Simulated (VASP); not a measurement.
```xyz
2
Lattice="0.0000 2.1992 2.1992 2.1992 0.0000 2.1992 2.1992 2.1992 0.0000" Properties=species:S:1:pos:R:3 pbc="T T T"
Nb     0.0000     0.0000     0.0000
N      2.1992     2.1992     2.1992
```

Computed with LDA (Ceperley-Alder, Perdew-Zunger), VASP's LDA PAW potentials (set 64) (plane waves; VASP). Settings: 520 eV cut-off, 14×14×14 Γ-centred mesh, first-order Methfessel-Paxton smearing of 0.10 eV, potentials Nb_sv N.

Q: Give the stress tensor in GPa (positive for a compressed cell).

A: 
```
-9.60   0.00   0.00
 0.00  -9.60   0.00
 0.00   0.00  -9.60
```
The pressure is its mean diagonal, -9.60 GPa.

The compound is NbN in the rock salt structure, the cubic δ form, which competes with hexagonal ones. This cell is one point of a volume scan, at 1.03 of the reference volume. VASP warned that the highest band is occupied, so more bands are needed.
